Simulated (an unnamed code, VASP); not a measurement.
**TaI in VASP and in the unnamed code**

The input POSCAR:

```
TaI
1.0
    0.0000000000      3.0851450000      3.0851450000
    3.0851450000      0.0000000000      3.0851450000
    3.0851450000      3.0851450000      0.0000000000
Ta I
1 1
Direct
    0.0000000000      0.0000000000      0.0000000000
    0.5000000000      0.5000000000      0.5000000000
```

Contents of INCAR.step1:

```
ALGO = Normal
EDIFF = 1E-4
ENCUT = 520
GGA = PE
ISMEAR = -1
LASPH = T
LCHARG = F
LREAL = F
LWAVE = T
NBANDS = 16
NELM = 80
PREC = Accurate
SIGMA = 0.0777
```

The input INCAR.step2:

```
ALGO = Normal
EDIFF = 1E-6
ENCUT = 520
ISIF = 2
ISMEAR = -1
ISTART = 1
LASPH = T
LCHARG = F
LMIXTAU = T
LREAL = F
LWAVE = F
METAGGA = R2SCAN
NBANDS = 16
NELM = 80
PREC = Accurate
SIGMA = 0.0777
```

KPOINTS

```
k-points
0
Gamma
  5 5 5
```

Input for the unnamed code:

```yaml
crystal:
  lattice:
    - [0.0, 3.085145, 3.085145]
    - [3.085145, 0.0, 3.085145]
    - [3.085145, 3.085145, 0.0]
  atoms:
    - { symbol: Ta, position: [0.0, 0.0, 0.0] }
    - { symbol: I, position: [0.5, 0.5, 0.5] }
  symmetry: { tolerance: 0.0003 }
kpoints:
  mp_grid: { grid: [5, 5, 5], shift: [0, 0, 0] }
magnetization:
  spin_polarized: false
scf:
  occupations: { method: fermi_dirac, width: 0.0777 }
  lower_state_search: standard
hamiltonian:
  pseudopotentials: { kind: paw }
  xc: r2scan
basis:
  ecutwfc: 500
output:
  forces: true
  stress: true
  eigenvalues: true
```

The cell was built by a generator and needn't be a form met in nature.

Alike in both runs: task single point; functional r2SCAN; k mesh 5 × 5 × 5; occupations fermi-dirac, width 0.0777 eV; no spin polarisation.

|  | VASP | unnamed code |
| --- | --- | --- |
| version | VASP 6.6.1 | unnamed code |
| potentials or method | VASP PAW PBE potentials, release 64 (Ta_pv, I) | PAW plane waves |
| plane-wave cutoff (eV) | 520 | 500 |
| valence electrons in the cell | 18 | 30 |

```tsv
	VASP	unnamed code	unnamed code less VASP
gap on the k mesh at the Fermi level (eV)	none	none	-
pressure (GPa)	-10.8	-10.8	-0.05
```

A gap of «none» marks a metal or a gap that the smearing closes. The two sets of potentials don't hold the same shells in valence.

Caveats: the PAW data sets were made with another functional, which shifts forces and pressure a little (VASP). Spin-orbit coupling is left out, which matters for the levels of I, Ta.

Cost of the runs:

|  | VASP | unnamed code |
| --- | --- | --- |
| wall time | not given | 3.9 s |
| run on | 1 core | 1 thread |
| processor | Intel Xeon 6975P-C (Granite Rapids) | Arm Neoverse V1 |
| launch command | `mpirun -np 1 vasp_std > vasp.out` | `dft run input.yaml --threads 1 --pin off --max-ram 2560MiB --backend cpu --events-out ev --progress --plain --runs-dir out` |

Each run was timed once on a host shared with other jobs, which can slow it. A run may also have computed things that aren't shown. The unnamed code was a development build.
